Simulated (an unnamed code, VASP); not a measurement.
# Al20Ga7: VASP beside the unnamed code, part 3 of 3

Wanted: the spread between two codes on one cell, functional and k mesh. Of the first pair: The structure shown is the start of the unnamed-code relaxation below; VASP solves that cell, so the two are compared at the walk's first step.

VASP 6.6.1 and the unnamed code.

So far. Step 4 (Comparison): The forces differ by 0.8 meV/Å r.m.s., which is 1.7 % of the r.m.s. force of 0.045 eV/Å (both taken over all components).

## 5. The unnamed code: relaxation, PBEsol

This run makes the geometry at which the two programs are then compared. The cell compared in this pair holds 443.39 Å³, against 470.84 Å³ for the pair before.

The structure compared here is the end of the unnamed-code relaxation.

This is the run of step 2 again, met here at its other cell.

## 6. VASP: single point, PBEsol, relaxed cell, pair 2

The same cell, functional, mesh and smearing now go to VASP, with its own data sets.

Contents of INCAR:

```
SYSTEM = Al20Ga7
PREC = Accurate
ENCUT = 500
EDIFF = 1E-06
NELM = 120
ISMEAR = -1
SIGMA = 0.08
LREAL = .FALSE.
ALGO = Normal
GGA = PS
NBANDS = 96
LORBIT = 11
LWAVE = .FALSE.
LCHARG = .FALSE.
ISIF = 2
LASPH = .TRUE.
GGA_COMPAT = .FALSE.
KPAR = 4
```

Contents of POSCAR:

```
Al20Ga7
1.0
   -0.0085375967      6.0527723888      6.0559643445
    6.0369428252     -0.0078323929      6.0552591406
    6.0367880697      6.0519124294     -0.0076776373
Al Ga
20 7
Direct
    0.9985317503      0.0015075258      0.9997739390
    0.0005222641      0.0008769087      0.6675293567
    0.0005446881      0.3332096031      0.9999321178
    0.9993473720      0.3343664996      0.3327464467
    0.9987109683      0.3314877382      0.6697884515
    0.9993348784      0.6668885700      0.0000836108
    0.3347233860      0.0012672780      0.9979661360
    0.3343653739      0.9988346331      0.3327908370
    0.3330153316      0.0002668168      0.6673352282
    0.3334798621      0.3332094174      0.9991184965
    0.3351735698      0.3310624517      0.6679242237
    0.3311942875      0.6665207208      0.3330922916
    0.3349810108      0.6670906873      0.6638638808
    0.6668231956      0.0008009336      0.9994312436
    0.6680314975      0.9994832523      0.6665396273
    0.6666744101      0.3338268035      0.9998432183
    0.6661393551      0.3327572707      0.3346412740
    0.6670397581      0.3336637982      0.6663409838
    0.6642869436      0.6655825560      0.3346249380
    0.6676613796      0.6662845577      0.6673268624
    0.0040452150      0.0047793663      0.3294953405
    0.9974361785      0.6646774058      0.3328736334
    0.0025694660      0.6646141811      0.6682915503
    0.3325422066      0.3316504098      0.3356782183
    0.3318809276      0.6705368485      0.9939572379
    0.6659559408      0.9985661290      0.3344996915
    0.6649887831      0.6661876371      0.0045111645
```

Contents of KPOINTS:

```
Automatic mesh
0
Gamma
4 4 4
0 0 0
```

Potentials, in the order of the species: Al and Ga_d (PBE family, release 64).

Run with:

```console
$ mpirun -np 4 vasp_std
```

The program printed:

```text
[banner, memory and clock lines left out]
running    4 mpi-ranks, on    1 nodes
[...]
[... a notice as in an earlier step ...]

 [... a notice as in an earlier step ...]

 LDA part: xc-table for (Slater+PW92), standard interpolation
 POSCAR, INCAR and KPOINTS ok, starting setup
[...]
entering main loop
       N       E                     dE             d eps       ncg     rms          rms(c)
DAV:   1     0.121626047145E+04    0.12163E+04   -0.57446E+04  7376   0.188E+03
DAV:   2     0.123400236950E+03   -0.10929E+04   -0.10467E+04  7472   0.555E+02
DAV:   3    -0.869532545274E+02   -0.21035E+03   -0.19553E+03  8064   0.171E+02
DAV:   4    -0.105650589489E+03   -0.18697E+02   -0.17807E+02  8936   0.472E+01
[...]
DAV:  13    -0.105240446525E+03   -0.24362E-04   -0.32506E-04  9112   0.168E-01    0.116E-02
DAV:  14    -0.105240466397E+03   -0.19872E-04   -0.21111E-04  9728   0.731E-02    0.471E-03
DAV:  15    -0.105240465770E+03    0.62642E-06   -0.51840E-06  5776   0.287E-02
   1 F= -.10524047E+03 E0= -.10514558E+03  d E =-.189765E+00
```

Hardware: 4 MPI ranks of Intel Xeon Platinum 8259CL at 2.50GHz (Skylake/Cascade Lake), shared host.

Parts of OUTCAR (step 6):

```text
  Total        0.0028672      0.0568725      0.0811595     -0.0141037     -0.0010612     -0.0118945
  in kB        0.0103606      0.2055075      0.2932678     -0.0509635     -0.0038347     -0.0429805
  external PRESSURE =       0.1697119 kB  Pullay stress =       0.0000000 kB

 POSITION                                       TOTAL-FORCE (eV/Angst)
 -----------------------------------------------------------------------------------
      6.03600     12.09442      6.04853         0.000706      0.002554      0.000136
      4.03502      4.04298      0.00335        -0.001683     -0.001072     -0.001045
      8.04794      6.05219      2.01329         0.000278     -0.001028     -0.001571
      4.01874      8.05996      8.07413         0.000000      0.001058      0.001325
      6.03602     10.09587      8.05026         0.000630     -0.000754      0.001949
      4.01794      6.04403     10.09012         0.000505      0.000889      0.000442
      6.02930      8.06560      2.02708        -0.000214      0.000809     -0.002918
      8.03604      4.03004      8.07055         0.001220     -0.001187      0.000387
      4.02733      6.05432      2.01322        -0.001515      0.001034      0.000345
      8.04019      8.06245      4.02954         0.001503      0.000712      0.001316
      6.02786      6.06836      4.02934         0.000534     -0.002201      0.001345
      6.03173      4.01527      6.03910        -0.000424     -0.001226     -0.000972
      8.03193      6.03998      6.06294         0.001575      0.000099     -0.002190
      6.03250     10.08459      4.03543        -0.000198      0.000353     -0.000378
[...]
-----------------------------------------------------------------------------------
    total drift:                               -0.000822     -0.000090      0.000709

  FREE ENERGIE OF THE ION-ELECTRON SYSTEM (eV)
  ---------------------------------------------------
  free  energy   TOTEN  =      -105.2404657704 eV

  energy  without entropy=     -105.0507004206  energy(sigma->0) =     -105.14558310

[... 1 part as in an earlier step ...]

[... 2 further parts left out ...]
[key lines of the parts left out:]
E-fermi :   7.6261
```

The run ends at a pressure of 0.02 GPa, with forces up to 0.0057 eV/Å.

## 7. Comparison

What differs besides the data sets and the points named for the pairs above, as far as they apply: the cutoff is 420 eV in the unnamed code and 500 eV in VASP; the unnamed code's pressure holds a Pulay correction, VASP's none. Total energies have different zeros and are not compared.

The two programs side by side:

| quantity | unnamed code | VASP | difference |
| --- | --- | --- | --- |
| pressure (GPa) | -0.02 | 0.02 | -0.03 |

The largest component of a force difference here is 3 meV/Å.

## 8. Outcome

| Item | Value |
| --- | --- |
| r.m.s. force difference (single point, PBEsol, start cell, pair 1) | 0.78 meV/Å |
| difference in pressure (single point, PBEsol, relaxed cell, pair 2) | -0.034 GPa |

**Reading.** The r.m.s. force difference is 0.78 meV/Å (single point, PBEsol, start cell, pair 1), within the 12 meV/Å picked in this series as the mark of a large difference. How closely two codes agree says nothing of how well the functional describes the real material.

[Lines on the potential files, build, host, timing and source positions are cut from VASP's logs without a mark.]

[Logs are printed without paths, hosts, clocks, repeated set-up lines and the standing remarks that a program may print on its own settings, such as how far it seeks lower states.]

[Hosts, paths, dates, database ids (printed as entryN), source tags and the programs' standing remarks are cut or masked in the printed files.]

[VASP runs that did not converge can be left out without a line of their own.]
